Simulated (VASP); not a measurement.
Method: PBE GGA, VASP's PBE PAW potentials (set 64) (plane waves; VASP).

Input for VASP

### KPOINTS
```
Automatic mesh
0
Gamma
6 6 6
0 0 0
```

**INCAR**
```
SYSTEM  =  NaI
PREC  =  Accurate; ENCUT  =  400; LREAL  =  .FALSE.
LASPH  =  .TRUE.
EDIFF  =  1E-6; NELM  =  100; ALGO  =  Normal
LMAXMIX  =  4
ISMEAR  =  0; SIGMA  =  0.05
GGA  =  PE
ISIF  =  2
LWAVE  =  .FALSE.; LCHARG  =  .FALSE.
```

**POSCAR**
```
NaI
1
    0.0000000000     3.1920020000     3.3261060000
    3.3057500000     0.0000000000     3.3261060000
    3.3057500000     3.1920020000     0.0000000000
Na I
1 1
Direct
  0.0000000000   0.0000000000   0.0000000000
  0.4860830000   0.5139170000   0.5139170000
```

POTCAR, in this order: Na_pv I (PBE.64 set). Program: vasp_std.

Output

### OUTCAR
```
 ion  position               nearest neighbor table
   1  0.000  0.000  0.000-
   2  0.486  0.514  0.514-
  LATTYP: Found a face centered orthorhombic cell.
 ALAT       =     6.3840040000
 B/A-ratio  =     1.0356353160
 C/A-ratio  =     1.0420125050
 Subroutine PRICEL returns:
 Original cell was already a primitive cell.
 Subroutine GETGRP returns: Found  4 space group operations
The static configuration has the point symmetry C_2v.
The dynamic configuration has the point symmetry C_2v.
 Subroutine INISYM returns: Found  4 space group operations
 Subroutine IBZKPT returns following result:
 Found     46 irreducible k-points:

 Following reciprocal coordinates:
            Coordinates               Weight
  0.000000  0.000000  0.000000      1.000000
  0.166667  0.000000 -0.000000      8.000000
  0.333333 -0.000000 -0.000000      8.000000
  0.500000  0.000000  0.000000      4.000000
  0.166667  0.166667  0.000000      2.000000
  0.333333  0.166667 -0.000000      8.000000
  0.500000  0.166667 -0.000000      8.000000
...
```

OSZICAR:
```
       N       E                     dE             d eps       ncg     rms          rms(c)
DAV:   1     0.690227746110E+02    0.69023E+02   -0.59177E+03  1028   0.907E+02
DAV:   2    -0.500954669180E-01   -0.69073E+02   -0.65201E+02  1106   0.214E+02
DAV:   3    -0.531439111214E+01   -0.52643E+01   -0.52422E+01  1228   0.630E+01
DAV:   4    -0.545043436511E+01   -0.13604E+00   -0.13600E+00  1265   0.110E+01
DAV:   5    -0.545368865340E+01   -0.32543E-02   -0.32542E-02  1219   0.164E+00    0.161E+00
DAV:   6    -0.538717767039E+01    0.66511E-01   -0.94196E-02  1156   0.199E+00    0.111E+00
DAV:   7    -0.537748981966E+01    0.96879E-02   -0.77600E-02  1177   0.168E+00    0.599E-01
DAV:   8    -0.537977176333E+01   -0.22819E-02   -0.56110E-03  1057   0.712E-01    0.153E-01
DAV:   9    -0.537973567391E+01    0.36089E-04   -0.14146E-04  1138   0.129E-01    0.445E-02
DAV:  10    -0.537975562807E+01   -0.19954E-04   -0.45599E-05  1159   0.794E-02    0.682E-03
DAV:  11    -0.537975633839E+01   -0.71031E-06   -0.45865E-06  1090   0.237E-02
   1 F= -.53797563E+01 E0= -.53797563E+01  d E =-.548267E-13
```

**OUTCAR**
```
------------------------ aborting loop because EDIFF is reached ----------------------------------------
  FORCE on cell =-STRESS in cart. coord.  units (eV):
  Direction    XX          YY          ZZ          XY          YZ          ZX
  --------------------------------------------------------------------------------------
  Total       -0.1128655      0.1771365     -0.2146950      0.0000000      0.0000000      0.0000000
  in kB       -2.5761581      4.0431459     -4.9004192      0.0000000      0.0000000      0.0000000
  external PRESSURE =      -1.1444771 kB  Pullay stress =       0.0000000 kB
  volume of cell :       70.19
      direct lattice vectors                 reciprocal lattice vectors
     0.000000000  3.192002000  3.326106000    -0.151251607  0.156641506  0.150325937
     3.305750000  0.000000000  3.326106000     0.151251607 -0.156641506  0.150325937
     3.305750000  3.192002000  0.000000000     0.151251607  0.156641506 -0.150325937
  FREE ENERGIE OF THE ION-ELECTRON SYSTEM (eV)
  ---------------------------------------------------
  free  energy   TOTEN  =        -5.3797563384 eV

  energy  without entropy=       -5.3797563384  energy(sigma->0) =       -5.37975634
```
(Selected blocks of OUTCAR.)

The compound is NaI in the rock salt structure. The cell was not relaxed at this level, atoms are displaced from their ideal sites.
